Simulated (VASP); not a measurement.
# CaMg3O4 (Pm-3m) in VASP: single point with HSE06

Aim: the single point of CaMg3O4 with HSE06.

Program: VASP 6.6.1. These are calculated values, not measurements. Logs are shortened: lines on timing, memory, paths and dates and some standing lists are left out, and cuts for length are marked.

### 1 The cell of the first run

It takes space group Pm-3m (No. 221, cubic). The conventional cell has a = 4.403 Å, b = 4.403 Å, c = 4.403 Å, α = 90.00°, β = 90.00°, γ = 90.00°. Mg (site symmetry 4/mmm) has 6 O at 2.20 Å within 2.9 Å. Ca (site symmetry m-3m) has 6 O at 2.20 Å within 2.9 Å. Within 2.9 Å of O (site symmetry 4/mmm) lie 4 Mg at 2.20 Å and 2 Ca at 2.20 Å. Within 2.9 Å of O (site symmetry m-3m) lie 6 Mg at 2.20 Å.

### 2 Single point, HSE06

File POSCAR:

```
CaMg3O4
1.0
    4.4032123061      0.0000000000      0.0000000000
    0.0000000000      4.4032123061      0.0000000000
    0.0000000000      0.0000000000      4.4032123061
Mg Ca O
3 1 4
Direct
    0.0000000000      0.0000000000      0.5000000000
    0.0000000000      0.5000000000      0.0000000000
    0.5000000000      0.0000000000      0.0000000000
    0.5000000000      0.5000000000      0.5000000000
    0.5000000000      0.5000000000      0.0000000000
    0.5000000000      0.0000000000      0.5000000000
    0.0000000000      0.5000000000      0.5000000000
    0.0000000000      0.0000000000      0.0000000000
```

File INCAR.step1:

```
SYSTEM = CaMg3O4
ALGO = Normal
EDIFF = 1E-5
ENCUT = 520
GGA = PE
ISIF = 2
ISMEAR = 0
LASPH = .True.
LCHARG = .False.
LREAL = .False.
LUSENCCL = .False.
LWAVE = .True.
NBANDS = 30
NELM = 80
PREC = Accurate
SIGMA = 0.01
```

File INCAR.step2:

```
SYSTEM = CaMg3O4
ALGO = Normal
EDIFF = 1E-6
ENCUT = 520
GGA = PE
HFSCREEN = 0.2079
ISIF = 2
ISMEAR = 0
ISTART = 1
LASPH = .True.
LCHARG = .False.
LHFCALC = .True.
LREAL = .False.
LUSENCCL = .False.
LWAVE = .False.
NBANDS = 30
NELM = 80
PREC = Accurate
PRECFOCK = Fast
SIGMA = 0.01
```

File KPOINTS:

```
k-points
0
Gamma
  4 4 4
  0 0 0
```

Potentials or basis: VASP PAW PBE potentials, release 64 (Mg, Ca_sv, O).

Launch:

```sh
> cat potpaw_PBE.64/Mg/POTCAR potpaw_PBE.64/Ca_sv/POTCAR potpaw_PBE.64/O/POTCAR > POTCAR
> cp INCAR.step1 INCAR
> mpirun -np 1 vasp_std > vasp.out
> cp INCAR.step2 INCAR
> mpirun -np 1 vasp_std > vasp.out
```

OUTCAR:

```text
SYSTEM = CaMg3O4
   EDIFF = 1E-6
   ENCUT = 520
   GGA = PE
   HFSCREEN = 0.2079
   ISIF = 2
   ISMEAR = 0
   ISTART = 1
   LASPH = .True.
   LHFCALC = .True.
   LREAL = .False.
   NELM = 80
   PREC = Accurate
   PRECFOCK = Fast

 ion  position               nearest neighbor table
   1  0.000  0.000  0.500-   6 2.20   7 2.20   8 2.20   8 2.20   7 2.20   6 2.20   2 3.11   3 3.11
                             2 3.11   2 3.11   4 3.11   3 3.11   2 3.11   3 3.11   4 3.11   4 3.11
   2  0.000  0.500  0.000-   5 2.20   7 2.20   8 2.20   7 2.20   8 2.20   5 2.20   1 3.11   4 3.11
                             1 3.11   1 3.11   3 3.11   3 3.11   1 3.11   3 3.11   4 3.11   4 3.11
   3  0.500  0.000  0.000-   5 2.20   6 2.20   8 2.20   6 2.20   5 2.20   8 2.20   1 3.11   4 3.11
                             1 3.11   2 3.11   4 3.11   2 3.11   4 3.11   1 3.11   2 3.11   4 3.11
   4  0.500  0.500  0.500-   5 2.20   6 2.20   7 2.20   5 2.20   6 2.20   7 2.20   2 3.11   3 3.11
                             1 3.11   1 3.11   3 3.11   2 3.11   3 3.11   1 3.11   2 3.11   3 3.11
   5  0.500  0.500  0.000-   2 2.20   3 2.20   4 2.20   4 2.20   3 2.20   2 2.20
   6  0.500  0.000  0.500-   1 2.20   3 2.20   4 2.20   3 2.20   4 2.20   1 2.20
   7  0.000  0.500  0.500-   1 2.20   2 2.20   4 2.20   2 2.20   1 2.20   4 2.20
   8  0.000  0.000  0.000-   1 2.20   2 2.20   3 2.20   1 2.20   2 2.20   3 2.20

  LATTYP: Found a simple cubic cell.
 ALAT       =     4.4032123061

  Lattice vectors:

 A1 = (   4.4032123061,   0.0000000000,   0.0000000000)
 A2 = (   0.0000000000,   4.4032123061,   0.0000000000)
 A3 = (   0.0000000000,   0.0000000000,   4.4032123061)

Analysis of symmetry for initial positions (statically):
=====================================================================
 Subroutine PRICEL returns:
 Original cell was already a primitive cell.

 Routine SETGRP: Setting up the symmetry group for a
 simple cubic supercell.

 Subroutine GETGRP returns: Found 48 space group operations
 (whereof 48 operations were pure point group operations)
 out of a pool of 48 trial point group operations.

The static configuration has the point symmetry O_h .

Analysis of symmetry for dynamics (positions and initial velocities):
=====================================================================
 Subroutine PRICEL returns:
 Original cell was already a primitive cell.

 Routine SETGRP: Setting up the symmetry group for a
 simple cubic supercell.

 Subroutine GETGRP returns: Found 48 space group operations
 (whereof 48 operations were pure point group operations)
 out of a pool of 48 trial point group operations.

The dynamic configuration has the point symmetry O_h .

 Subroutine INISYM returns: Found 48 space group operations
 (whereof 48 operations are pure point group operations),
 and found     1 'primitive' translations

----------------------------------------------------------------------------------------

                                     Primitive cell

  volume of cell :      85.3707

  direct lattice vectors                    reciprocal lattice vectors
     4.403212306  0.000000000  0.000000000     0.227106923  0.000000000  0.000000000
     0.000000000  4.403212306  0.000000000     0.000000000  0.227106923  0.000000000
     0.000000000  0.000000000  4.403212306     0.000000000  0.000000000  0.227106923

  length of vectors
     4.403212306  4.403212306  4.403212306     0.227106923  0.227106923  0.227106923

  position of ions in fractional coordinates (direct lattice)
     0.000000000  0.000000000  0.500000000
     0.000000000  0.500000000  0.000000000
     0.500000000  0.000000000  0.000000000
     0.500000000  0.500000000  0.500000000
     0.500000000  0.500000000  0.000000000
     0.500000000  0.000000000  0.500000000
     0.000000000  0.500000000  0.500000000
     0.000000000  0.000000000  0.000000000

  ion indices of the primitive-cell ions
   primitive index   ion index
                 1           1
                 2           2
                 3           3
                 4           4
                 5           5
                 6           6
                 7           7
                 8           8

----------------------------------------------------------------------------------------

 KPOINTS: k-points

Automatic generation of k-mesh.
 Grid dimensions read from file:
 generate k-points for:    4    4    4

 Generating k-lattice:

  Cartesian coordinates                     Fractional coordinates (reciprocal lattice)
     0.056776731  0.000000000  0.000000000     0.250000000  0.000000000  0.000000000
     0.000000000  0.056776731  0.000000000     0.000000000  0.250000000  0.000000000
     0.000000000  0.000000000  0.056776731     0.000000000  0.000000000  0.250000000

  Length of vectors
     0.056776731  0.056776731  0.056776731

  Shift w.r.t. Gamma in fractional coordinates (k-lattice)
     0.000000000  0.000000000  0.000000000

 Subroutine IBZKPT returns following result:
 ===========================================

 Found     10 irreducible k-points:

 Following reciprocal coordinates:
            Coordinates               Weight
  0.000000  0.000000  0.000000      1.000000
  0.250000  0.000000  0.000000      6.000000
  0.500000  0.000000  0.000000      3.000000
  0.250000  0.250000  0.000000     12.000000
  0.500000  0.250000  0.000000     12.000000
  0.500000  0.500000  0.000000      3.000000
  0.250000  0.250000  0.250000      8.000000
  0.500000  0.250000  0.250000     12.000000
  0.500000  0.500000  0.250000      6.000000
  0.500000  0.500000  0.500000      1.000000
   k-points           NKPTS =     10   k-points in BZ     NKDIM =     64   number of bands    NBANDS=     30
   number of dos      NEDOS =    301   number of ions     NIONS =      8
   total plane-waves  NPLWV =  46656
   dimension x,y,z NGX =    36 NGY =   36 NGZ =   36
   dimension x,y,z NGXF=    72 NGYF=   72 NGZF=   72
   ions per type =               3   1   4
   NGX,Y,Z   is equivalent  to a cutoff of  13.59, 13.59, 13.59 a.u.
   NGXF,Y,Z  is equivalent  to a cutoff of  27.18, 27.18, 27.18 a.u.
 SYSTEM =  CaMg3O4
   PREC   = accura    normal or accurate (medium, high low for compatibility)
   ISTART =      1    job   : 0-new  1-cont  2-samecut
   ICHARG =      0    charge: 1-file 2-atom 10-const
   ISPIN  =      1    spin polarized calculation?
   LNONCOLLINEAR =      F non collinear calculations
   LSORBIT =      F    spin-orbit coupling
   LASPH  =      T    aspherical Exc in radial PAW
   ENCUT  =  520.0 eV  38.22 Ry    6.18 a.u.   8.19  8.19  8.19*2*pi/ulx,y,z
   NELM   =     80;   NELMIN=  2; NELMDL=  0     # of ELM steps
   EDIFF  = 0.1E-05   stopping-criterion for ELM
   LREAL  =      F    real-space projection
   EDIFFG = 0.1E-04   stopping-criterion for IOM
   NSW    =      0    number of steps for IOM
   IBRION =     -1    ionic relax: 0-MD 1-quasi-New 2-CG
   NFREE  =      0    steps in history (QN), initial steepest desc. (CG)
   ISIF   =      2    stress and relaxation
   ISYM   =      3    0-nonsym 1-usesym 2-fastsym
   POTIM  = 0.5000    time-step for ionic-motion
   TEBEG  =    0.0;   TEEND  =   0.0 temperature during run
   PSTRESS=    0.0 pullay stress
   NELECT =      40.0000    total number of electrons
   NUPDOWN=      -1.0000    fix difference up-down
   EMIN   =  10.00;   EMAX   =-10.00  energy-range for DOS
   EFERMI =   0.00;   METHOD = LEGACY
   ISMEAR =     0;   SIGMA  =   0.01  broadening in eV -4-tet -1-fermi 0-gaus
   EFERMI_NEDOS =   21; number of points for ismear=-14 and -15
   IALGO  =     38    algorithm
   IMIX   =      1    mixing-type and parameters
     AMIX     =   0.40;   BMIX     =  1.00
     AMIX_MAG =   1.60;   BMIX_MAG =  1.00
  volume/ion in A,a.u.               =      10.67        72.01
  Fermi-wavevector in a.u.,A,eV,Ry     =   1.271526  2.402835 21.997601  1.616778
  Thomas-Fermi vector in A             =   2.404454
   LORBIT       =      0    0 simple, 1 ext, 2 COOP (PROOUT), +10 PAW based schemes
   GGA     = PE    functional components
   LHFCALC =     T    Hartree Fock is set to
   PRECFOCK=fast      Normal, Fast or Accurate (Low or Medium for compatibility)
   ENCUT4O =  -1.0   cutoff for four orbital integrals eV
   NKREDX  =     1    reduce k-point grid by
   NKREDY  =     1    reduce k-point grid by
   NKREDZ  =     1    reduce k-point grid by
   AEXX    =    0.2500 exact exchange contribution
   HFSCREEN=    0.2079 screening length (either q_TF or 0.3 A-1)
   HFSCREENC=   0.2079 screening length for correlation (either q_TF or 0.3 A-1)
   ENCUTFOCK=  -1.0 apply spherical cutoff to Coloumb kernel
   IVDW    =     0    specifies the selected vdW correction
   LEPSILON=     F    determine dielectric tensor
   LRPA    =     F    only Hartree local field effects (RPA)
 non-spin polarized calculation
 Gauss-broadening in eV      SIGMA  =   0.01
  energy-cutoff  :      520.00
  volume of cell :       85.37
 maximum number of plane-waves:      2325
 NGX is ok and might be reduce to    36
  NGX = 18; NGY = 18; NGZ = 18

 number of electron      39.9999969 magnetization

 Free energy of the ion-electron system (eV)
  ---------------------------------------------------
  ext. energy  EPLUGINS =         0.00000000
  ---------------------------------------------------
  free energy    TOTEN  =       -56.22536199 eV

  energy without entropy =      -56.22536199  energy(sigma->0) =      -56.22536199

 E-fermi :   1.8139     XC(G=0):  -8.8851

 val. band max:        1.7450693534   @ k =   0.0000   0.0000   0.0000
 cond. band min:       6.9677535372   @ k =   0.0000   0.0000   0.0000
 fundamental gap:      5.2226841838
 Fermi energy:         1.8139061298

 k-point     1 :       0.0000    0.0000    0.0000
  band No.  band energies     occupation
      1     -36.8056      2.00000
      2     -16.7318      2.00000
      3     -16.7318      2.00000
      4     -16.7318      2.00000
      5     -16.5382      2.00000
      6     -15.5347      2.00000
[... 22 lines left out ...]
     29      15.6449      0.00000
     30      15.6449      0.00000
[... 266 lines left out ...]
  band No.  band energies     occupation
      1     -36.7880      2.00000
      2     -17.8786      2.00000
      3     -17.8786      2.00000
      4     -17.8786      2.00000
      5     -15.8310      2.00000
      6     -13.9347      2.00000
[... 22 lines left out ...]
     29      15.9547      0.00000
     30      15.9547      0.00000

------------------------ aborting loop because EDIFF is reached ----------------------------------------

  FORCE on cell =-STRESS in cart. coord.  units (eV):
  Direction    XX          YY          ZZ          XY          YZ          ZX
  --------------------------------------------------------------------------------------
  -------------------------------------------------------------------------------------
  Total       -0.1890586     -0.1890586     -0.1890586     -0.0000000     -0.0000000      0.0000000
  in kB       -3.5481178     -3.5481178     -3.5481178     -0.0000000     -0.0000000      0.0000000
  external PRESSURE =      -3.5481178 kB  Pullay stress =       0.0000000 kB

 VOLUME and BASIS-vectors are now :
 -----------------------------------------------------------------------------
  energy-cutoff  :      520.00
  volume of cell :       85.37
      direct lattice vectors                 reciprocal lattice vectors
     4.403212306  0.000000000  0.000000000     0.227106923  0.000000000  0.000000000
     0.000000000  4.403212306  0.000000000     0.000000000  0.227106923  0.000000000
     0.000000000  0.000000000  4.403212306     0.000000000  0.000000000  0.227106923

 POSITION                                       TOTAL-FORCE (eV/Angst)
 -----------------------------------------------------------------------------------
      0.00000      0.00000      2.20161         0.000000      0.000000      0.000000
      0.00000      2.20161      0.00000         0.000000      0.000000      0.000000
      2.20161      0.00000      0.00000         0.000000      0.000000      0.000000
      2.20161      2.20161      2.20161         0.000000      0.000000      0.000000
      2.20161      2.20161      0.00000         0.000000      0.000000      0.000000
      2.20161      0.00000      2.20161         0.000000      0.000000      0.000000
      0.00000      2.20161      2.20161         0.000000      0.000000      0.000000
      0.00000      0.00000      0.00000         0.000000      0.000000      0.000000
 -----------------------------------------------------------------------------------
    total drift:                                0.000068     -0.000092     -0.000117

  FREE ENERGIE OF THE ION-ELECTRON SYSTEM (eV)
  ---------------------------------------------------
  free  energy   TOTEN  =       -56.2253619886 eV

  energy  without entropy=      -56.2253619886  energy(sigma->0) =      -56.22536199
```

It took 14 min on 1 × NVIDIA H100 80GB with 1 thread of Intel Xeon Platinum 8481C at 2.70GHz (Sapphire Rapids), shared host; peak memory 1.2 GiB.

Results:

```yaml
Free_energy: -56.2254 eV
Pressure: -0.4 GPa
Band_gap_on_the_k_mesh: 5.22 eV
```

Caveat: the PAW data sets were made with another functional, which shifts forces and pressure a little.
